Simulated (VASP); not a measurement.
Input:

```xyz
8
Lattice="4.6758 0.0000 0.0000 0.0000 4.6758 0.0000 0.0000 0.0000 4.6758" Properties=species:S:1:pos:R:3 pbc="T T T"
V      1.1689     0.0000     2.3379
V      2.3379     1.1689     0.0000
V      2.3379     3.5068     0.0000
V      3.5068     0.0000     2.3379
V      0.0000     2.3379     3.5068
V      0.0000     2.3379     1.1689
Si     2.3379     2.3379     2.3379
Si     0.0000     0.0000     0.0000
```

The numbers are results of r2SCAN meta-GGA, VASP's PBE PAW potentials (set 64) (plane waves; VASP 6.6.1), not measurements. Numerical set-up: 400 eV cut-off, 7×7×7 Γ-centred mesh, tetrahedra with Blöchl corrections, potentials V_sv Si.

The cores are frozen, which limits the accuracy of field gradients.

Problem. Give the principal components of the electric field gradient (V/Å²) and the asymmetry η at each nucleus.

Solution. 
| atom | Vxx | Vyy | Vzz | η |
|---|---|---|---|---|
| V1 | -12.6 | -12.6 | 25.3 | 0.00 |
| V2 | -12.6 | -12.6 | 25.3 | 0.00 |
| V3 | -12.6 | -12.6 | 25.3 | 0.00 |
| V4 | -12.6 | -12.6 | 25.3 | 0.00 |
| V5 | -12.6 | -12.6 | 25.3 | 0.00 |
| V6 | -12.6 | -12.6 | 25.3 | 0.00 |
| Si7 | 0.0 | 0.0 | 0.0 | - |
| Si8 | 0.0 | 0.0 | 0.0 | - |

The compound is V3Si in the A15 structure. It was relaxed first. The run is not spin-polarised, so no magnetic state was tried.
